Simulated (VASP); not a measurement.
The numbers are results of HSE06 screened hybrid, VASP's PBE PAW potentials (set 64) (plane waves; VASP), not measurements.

VASP ran on this input.

File KPOINTS:
```
kpoints
0
Gamma
  1 1 1
0 0 0
```

**POSCAR**
```
In31P31
1
   11.9995217336     0.0000000000     0.0000000000
    0.0000000000    11.9995217336     0.0000000000
    0.0000000000     0.0000000000    11.9995217336
In P
31 31
Direct
  0.4992710790   0.0010824650   0.0009955372
  0.7498561286   0.2500320314   0.9982654336
  0.7500023550   0.9982663722   0.2497993974
  0.0004899878   0.9994613601   0.9992468624
  0.2521244437   0.2508314392   0.0016645685
  0.4996591121   0.5003324246   0.9993683209
  0.7491940911   0.7479172862   0.0016972608
  0.2521614892   0.0017235965   0.2508321274
  0.5102012663   0.2551444253   0.2551452473
  0.7448298516   0.4898000962   0.2551609532
  0.4997378974   0.9993141807   0.5002326161
  0.7448285963   0.2551761911   0.4897599383
  0.7491599104   0.0017115418   0.7478165289
  0.9990159040   0.5006760075   0.0009039472
  0.2503007046   0.7496446091   0.0000700421
  0.0017662170   0.2498662620   0.2496703303
  0.2538711659   0.5016653545   0.2554124720
  0.4983324688   0.7459554502   0.2551058788
  0.9989984207   0.0011396238   0.5004811293
  0.2541590599   0.2556918942   0.5017632427
  0.7445568144   0.7462367464   0.5014514354
  0.2503584305   0.0005064574   0.7496389467
  0.4980227592   0.2556883577   0.7456127279
  0.7444400193   0.5015258923   0.7461183246
  0.9982735503   0.7479637542   0.2507526275
  0.0007006545   0.5002667299   0.5001627695
  0.2521333159   0.7477444645   0.4988162215
  0.9983045667   0.2508289152   0.7478993321
  0.2525078463   0.4984135391   0.7472523899
  0.5010301189   0.7477327100   0.7478866261
  0.9996682170   0.7496367838   0.7495735807
  0.6265186280   0.1257428068   0.1256472123
  0.8743638615   0.3733799449   0.1256076418
  0.8743060564   0.1257227435   0.3732578248
  0.1260620488   0.1247686590   0.1247258608
  0.3788861267   0.3755987939   0.1293171107
  0.6244217041   0.6211247908   0.1291666676
  0.8751574389   0.8740530797   0.1248162834
  0.3788604787   0.1293222507   0.3755925724
  0.8707149375   0.6211762511   0.3754806579
  0.6244038121   0.1292773538   0.6211301132
  0.8707317148   0.3755399675   0.6210737690
  0.8749688944   0.1249879891   0.8739136557
  0.1259591206   0.6245432901   0.1267412692
  0.3754144821   0.8740476679   0.1266460121
  0.1256983155   0.3750813901   0.3751728795
  0.3802759262   0.6197207267   0.3834910555
  0.6245698136   0.8743157094   0.3749850441
  0.1259598111   0.1269394465   0.6242981387
  0.3813428401   0.3843037032   0.6185912755
  0.6164634959   0.6197688320   0.6197222532
  0.8732594779   0.8741846719   0.6243202864
  0.3756457082   0.1268801128   0.8740110108
  0.6245102528   0.3751884569   0.8743301125
  0.8731255780   0.6244560333   0.8740919269
  0.1243942859   0.8756718751   0.3750985915
  0.1249012248   0.6253293310   0.6255932885
  0.3744666832   0.8751396009   0.6255874289
  0.1244177455   0.3752447293   0.8755018571
  0.3741538561   0.6253504903   0.8751027824
  0.6247413053   0.8756593919   0.8757178530
  0.1251619323   0.8748839479   0.8744957480
```

INCAR:
```
ALGO  =  Normal
ISPIN  =  2
PREC  =  Normal
AEXX  =  0.25
LASPH  =  .TRUE.   ! aspherical one-centre terms
GGA  =  PE   ! PBE
ENCUT  =  400
SIGMA  =  0.05
NELM  =  50
LCHARG  =  .FALSE.
LORBIT  =  10
ISYM  =  0
MAGMOM  =  62*0.0484
ISMEAR  =  0
LHFCALC  =  .TRUE.
SYSTEM  =  In31P31
NELECT  =  249.0
ISIF  =  0
LWAVE  =  .FALSE.
LMAXMIX  =  4   ! l cut-off of mixed one-centre charges
HFSCREEN  =  0.2
PRECFOCK  =  Fast
NUPDOWN  =  3
NELMIN  =  4
EDIFF  =  1E-5
LREAL  =  Auto
```

POTCAR, in this order: In P (PBE.64 set). Program: vasp_gam. Read from the step before: WAVECAR.

Output of the run:

### OSZICAR
```
       N       E                     dE             d eps       ncg     rms          rms(c)
DAV:   1    -0.296947667132E+03   -0.29695E+03   -0.14566E+01   632   0.700E+00    0.120E+01
DAV:   2    -0.297135341020E+03   -0.18767E+00   -0.85954E-01   716   0.145E+00    0.814E+00
DAV:   3    -0.297104641114E+03    0.30700E-01   -0.83522E-02   740   0.498E-01    0.478E+00
DAV:   4    -0.297089798821E+03    0.14842E-01   -0.27518E-02   722   0.270E-01    0.264E+00
DAV:   5    -0.297083733928E+03    0.60649E-02   -0.47394E-03   712   0.111E-01    0.143E+00
DAV:   6    -0.297081308446E+03    0.24255E-02   -0.13298E-03   776   0.598E-02    0.766E-01
DAV:   7    -0.297080460637E+03    0.84781E-03   -0.52170E-04   700   0.386E-02    0.401E-01
DAV:   8    -0.297080174862E+03    0.28577E-03   -0.18160E-04   752   0.239E-02    0.204E-01
DAV:   9    -0.297080085166E+03    0.89696E-04   -0.78501E-05   716   0.157E-02    0.100E-01
DAV:  10    -0.297080061089E+03    0.24077E-04   -0.27550E-05   520   0.940E-03    0.504E-02
DAV:  11    -0.297080055982E+03    0.51071E-05   -0.11726E-05   396   0.634E-03
   1 F= -.29708006E+03 E0= -.29708006E+03  d E =-.577826E-14  mag=     3.0000
```

**OUTCAR**
```
------------------------ aborting loop because EDIFF is reached ----------------------------------------
  volume of cell :     1727.79
      direct lattice vectors                 reciprocal lattice vectors
    11.999521734  0.000000000  0.000000000     0.083336655  0.000000000  0.000000000
     0.000000000 11.999521734  0.000000000     0.000000000  0.083336655  0.000000000
     0.000000000  0.000000000 11.999521734     0.000000000  0.000000000  0.083336655
  FREE ENERGIE OF THE ION-ELECTRON SYSTEM (eV)
  ---------------------------------------------------
  free  energy   TOTEN  =      -297.0800559816 eV

  energy  without entropy=     -297.0800559816  energy(sigma->0) =     -297.08005598

  exchange ACFDT corr.  =         0.00000000  see jH, gK, PRB 81, 115126

 total charge

# of ion       s       p       d       tot
------------------------------------------
    1        1.189   1.388   0.229   2.807
    2        1.189   1.421   0.237   2.848
    3        1.189   1.421   0.237   2.848
    4        1.189   1.406   0.233   2.828
    5        1.186   1.387   0.227   2.800
    6        1.190   1.421   0.236   2.847
    7        1.186   1.388   0.228   2.802
    8        1.186   1.388   0.228   2.801
    9        1.214   1.185   0.170   2.569
   10        1.214   1.184   0.169   2.567
   11        1.190   1.420   0.235   2.845
   12        1.214   1.184   0.169   2.567
   13        1.186   1.387   0.227   2.800
   14        1.189   1.387   0.229   2.805
   15        1.188   1.415   0.235   2.837
   16        1.189   1.421   0.237   2.848
   17        1.192   1.401   0.231   2.823
   18        1.192   1.401   0.231   2.823
   19        1.189   1.388   0.229   2.806
   20        1.192   1.399   0.231   2.821
   21        1.191   1.399   0.230   2.821
   22        1.188   1.414   0.235   2.837
   23        1.192   1.399   0.231   2.821
   24        1.191   1.399   0.231   2.821
   25        1.186   1.388   0.228   2.801
   26        1.190   1.420   0.235   2.845
   27        1.184   1.411   0.231   2.826
   28        1.186   1.388   0.228   2.801
   29        1.184   1.410   0.231   2.826
   30        1.184   1.411   0.231   2.826
   31        1.188   1.413   0.234   2.835
   32        1.033   1.476   0.000   2.508
   33        1.033   1.475   0.000   2.508
   34        1.033   1.475   0.000   2.508
   35        1.031   1.481   0.000   2.512
   36        1.035   1.465   0.000   2.500
   37        1.035   1.465   0.000   2.500
   38        1.031   1.481   0.000   2.512
   39        1.035   1.465   0.000   2.500
   40        1.035   1.465   0.000   2.500
   41        1.035   1.465   0.000   2.500
   42        1.035   1.465   0.000   2.500
   43        1.031   1.481   0.000   2.512
   44        1.034   1.470   0.000   2.504
   45        1.034   1.470   0.000   2.504
   46        1.035   1.482   0.000   2.517
   47        1.065   1.397   0.000   2.461
   48        1.035   1.482   0.000   2.517
   49        1.034   1.470   0.000   2.504
   50        1.065   1.396   0.000   2.461
   51        1.065   1.397   0.000   2.461
   52        1.034   1.469   0.000   2.504
   53        1.034   1.470   0.000   2.504
   54        1.035   1.482   0.000   2.517
   55        1.034   1.470   0.000   2.504
   56        1.038   1.461   0.000   2.499
   57        1.030   1.483   0.000   2.513
   58        1.030   1.483   0.000   2.513
   59        1.038   1.460   0.000   2.498
   60        1.030   1.483   0.000   2.513
   61        1.038   1.460   0.000   2.498
   62        1.035   1.479   0.000   2.513
--------------------------------------------------
tot         69.059  88.265   6.993 164.317

 magnetization (x)

# of ion       s       p       d       tot
------------------------------------------
    1       -0.002   0.010   0.005   0.012
    2        0.021   0.001  -0.000   0.022
    3        0.021   0.001  -0.000   0.022
    4        0.018  -0.001   0.000   0.018
    5        0.003  -0.002   0.001   0.002
    6        0.024   0.001  -0.001   0.024
    7        0.003  -0.002   0.001   0.002
    8        0.003  -0.002   0.001   0.002
    9        0.002   0.019   0.000   0.020
   10        0.002   0.019   0.000   0.021
   11        0.024   0.001  -0.001   0.024
   12        0.002   0.019   0.000   0.021
   13        0.003  -0.002   0.001   0.002
   14       -0.002   0.010   0.005   0.012
   15        0.015  -0.003   0.001   0.013
   16        0.021   0.001  -0.000   0.022
   17        0.015   0.012   0.008   0.035
   18        0.015   0.013   0.008   0.036
   19       -0.002   0.010   0.005   0.012
   20        0.015   0.013   0.008   0.036
   21        0.015   0.013   0.008   0.036
   22        0.016  -0.003   0.001   0.013
   23        0.015   0.013   0.008   0.036
...
```
(Selected blocks of OUTCAR.)

### OUTCAR
```
 val. band max:        3.8361675022   @ k =   0.0000   0.0000   0.0000

 cond. band min:       3.2389212970   @ k =   0.0000   0.0000   0.0000


 Fermi energy:         4.1033190427

 spin component 1

 k-point     1 :       0.0000    0.0000    0.0000
  band No.  band energies     occupation
      1      -9.6163      1.00000
      2      -8.8649      1.00000
      3      -8.8620      1.00000
      4      -8.8438      1.00000
      5      -8.8421      1.00000
      6      -8.8225      1.00000
      7      -8.7246      1.00000
      8      -8.3076      1.00000
      9      -8.2992      1.00000
     10      -8.2742      1.00000
     11      -8.2734      1.00000
     12      -8.2547      1.00000
     13      -8.2539      1.00000
     14      -8.2509      1.00000
     15      -8.2500      1.00000
     16      -8.2364      1.00000
     17      -8.2359      1.00000
     18      -8.2263      1.00000
     19      -8.2000      1.00000
     20      -8.1951      1.00000
     21      -8.1922      1.00000
     22      -8.1069      1.00000
     23      -7.7506      1.00000
     24      -7.5852      1.00000
     25      -7.5829      1.00000
     26      -7.5598      1.00000
     27      -7.5580      1.00000
     28      -7.5521      1.00000
     29      -7.5464      1.00000
     30      -7.5150      1.00000
     31      -7.5149      1.00000
     32      -3.3444      1.00000
     33      -3.3326      1.00000
     34      -3.3321      1.00000
     35      -3.3120      1.00000
     36      -3.2411      1.00000
     37      -3.2237      1.00000
     38      -3.2222      1.00000
     39      -3.1689      1.00000
     40      -3.1661      1.00000
     41      -3.1604      1.00000
     42      -3.0825      1.00000
     43      -3.0808      1.00000
     44      -3.0324      1.00000
     45      -2.6684      1.00000
     46      -2.3873      1.00000
     47      -2.3864      1.00000
     48      -2.3852      1.00000
     49      -2.3804      1.00000
...
```

The cell is charged, with a uniform compensating background. The supercell is sampled at Γ alone, which is coarse: total energies, pressure and levels can be off, energies of defects by several tenths of an eV. Unless said otherwise, spin-orbit coupling is left out, though it shifts the bands of the heavy elements here.

The cell is a supercell with a defect, built from InP (zinc blende): vac_In-vac_P, charge -1. NUPDOWN = 3 holds it in a high-spin state (three unpaired electrons). The highest filled spin-up level (3.84 eV) lies above the lowest empty spin-down level (3.24 eV), so the filling isn't aufbau, and the energy shouldn't be taken as the ground state's. The cell's shape comes from a PBE relaxation.
